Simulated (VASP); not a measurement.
The input files of a VASP run:

**INCAR**
```
SYSTEM = TlCl
PREC = Accurate
ENCUT = 400
EDIFF = 1E-6
NELM = 100
ALGO = Normal
LREAL = .FALSE.
LASPH = .TRUE.
ISMEAR = 0
SIGMA = 0.05
GGA = PE
LMAXMIX = 4
LWAVE = .FALSE.
LCHARG = .FALSE.
ISIF = 2
LSORBIT = .TRUE.
MAGMOM = 0 0 0 0 0 0
GGA_COMPAT = .FALSE.
```

POSCAR:
```
TlCl
1
    3.8400000000     0.0000000000     0.0000000000
    0.0000000000     3.8400000000     0.0000000000
    0.0000000000     0.0000000000     3.8400000000
Tl Cl
1 1
Direct
  0.0000000000   0.0000000000   0.0000000000
  0.5000000000   0.5000000000   0.5000000000
```

### KPOINTS
```
Automatic mesh
0
Gamma
5 5 5
0 0 0
```

POTCAR, in this order: Tl_d Cl (PBE.64 set). Program: vasp_std.

The run wrote:

**standard output**
```
 POSCAR found type information on POSCAR TlCl
 POSCAR found :  2 types and       2 ions
 Reading from existing POTCAR

 -----------------------------------------------------------------------------
|                                                                             |
|     EEEEEEE  RRRRRR   RRRRRR   OOOOOOO  RRRRRR      ###     ###     ###     |
|     E        R     R  R     R  O     O  R     R     ###     ###     ###     |
|     E        R     R  R     R  O     O  R     R     ###     ###     ###     |
|     EEEEE    RRRRRR   RRRRRR   O     O  RRRRRR       #       #       #      |
|     E        R   R    R   R    O     O  R   R                               |
|     E        R    R   R    R   O     O  R    R      ###     ###     ###     |
|     EEEEEEE  R     R  R     R  OOOOOOO  R     R     ###     ###     ###     |
|                                                                             |
|     ERROR: Noncollinear calculations require that VASP is compiled          |
|     without the flag -DNGXhalf and-DNGZhalf.                                |
|     You probably tried to run a noncollinear calculation                    |
|     (LNONCOLLINEAR=T) with the executable vasp_std. Use vasp_ncl            |
|     instead!                                                                |
|                                                                             |
|       ---->  I REFUSE TO CONTINUE WITH THIS SICK JOB ... BYE!!! <----       |
|                                                                             |
 -----------------------------------------------------------------------------
```

Problem. Read input and log: which fault does this run have?
(A) selective dynamics freezes every atom
(B) LSORBIT needs the non-collinear program vasp_ncl
(C) ENCUT is too low for a cell relaxation, so Pulay stress biases the volume
(D) the lattice vectors carry noise near SYMPREC

Solution. B, LSORBIT needs the non-collinear program vasp_ncl. VASP stops with an error: ERROR: Noncollinear calculations require that VASP is compiled without the flag -DNGXhalf and-DNGZhalf. You probably tried to run a noncollinear calculation (LNONCOLLINEAR=T) with the executable vasp_std. Use vasp_ncl instead! ----> I REFUSE TO CONTINUE WITH THIS SICK JOB ... BYE!!! <----

To mend it, run vasp_ncl.

The mended run (PBE GGA with spin-orbit coupling, plane waves, VASP's PBE PAW potentials (set 64)) converges, and its OSZICAR ends with
```
   1 F= -.61863739E+01 E0= -.61863739E+01  d E =-.956843E-16  mag=    -0.0000     0.0000     0.0000
```

The compound is TlCl in the CsCl type structure. The cell was not relaxed at this level.
